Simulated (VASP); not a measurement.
These are exact exchange on PBE orbitals, VASP's PBE PAW potentials (set 64) (plane waves; VASP) values and carry that method's errors.

A VASP calculation is set up with these files.

**POSCAR**
```
Si
1
    0.0000000000     2.6410650000     2.6410650000
    2.6410650000     0.0000000000     2.6410650000
    2.6410650000     2.6410650000     0.0000000000
Si
2
Direct
  0.0000000000   0.0000000000   0.0000000000
  0.2500000000   0.2500000000   0.2500000000
```

**KPOINTS**
```
Automatic mesh
0
Gamma
6 6 6
0 0 0
```

### INCAR
```
SYSTEM = Si
PREC = Normal
ENCUT = 350
EDIFF = 1E-8
NELM = 1
ALGO = Eigenval
LREAL = .FALSE.
LASPH = .TRUE.
ISMEAR = 0
SIGMA = 0.01
GGA = PE
LWAVE = .FALSE.
LCHARG = .FALSE.
AEXX = 1.0
ALDAC = 0.0
AGGAC = 0.0
LHFCALC = .TRUE.
PRECFOCK = Normal
ISYM = 3
```

POTCAR, in this order: Si_GW (PBE.64 set). Program: vasp_std. Read from the step before: WAVECAR.

Output

File OSZICAR:
```
       N       E                     dE             d eps       ncg     rms          rms(c)
EIG:   1    -0.183028696476E+02   -0.18303E+02    0.00000E+00     0   0.000E+00
   1 F= -.18302870E+02 E0= -.18302870E+02  d E =-.136294E-51
```

**OUTCAR**
```
------------------------ aborting loop because EDIFF is reached ----------------------------------------
  volume of cell :       36.84
      direct lattice vectors                 reciprocal lattice vectors
     0.000000000  2.641065000  2.641065000    -0.189317567  0.189317567  0.189317567
     2.641065000  0.000000000  2.641065000     0.189317567 -0.189317567  0.189317567
     2.641065000  2.641065000  0.000000000     0.189317567  0.189317567 -0.189317567
 POSITION                                       TOTAL-FORCE (eV/Angst)
 -----------------------------------------------------------------------------------
      0.00000      0.00000      0.00000         0.000000      0.000000      0.000000
      1.32053      1.32053      1.32053        -0.000000     -0.000000     -0.000000
 -----------------------------------------------------------------------------------
    total drift:                                0.000000      0.000000      0.000000
  FREE ENERGIE OF THE ION-ELECTRON SYSTEM (eV)
  ---------------------------------------------------
  free  energy   TOTEN  =       -18.3028696476 eV

  energy  without entropy=      -18.3028696476  energy(sigma->0) =      -18.30286965

  exchange ACFDT corr.  =         0.00000000  see jH, gK, PRB 81, 115126
```
(Selected blocks of OUTCAR.)

The energy is the Hartree–Fock expression on PBE orbitals and holds no correlation. The mesh is coarse, and exact exchange converges slowly with k-points, so the total energy may not be converged.

The compound is Si in the diamond structure. This cell is one point of a volume scan, at 0.92 of the reference volume.
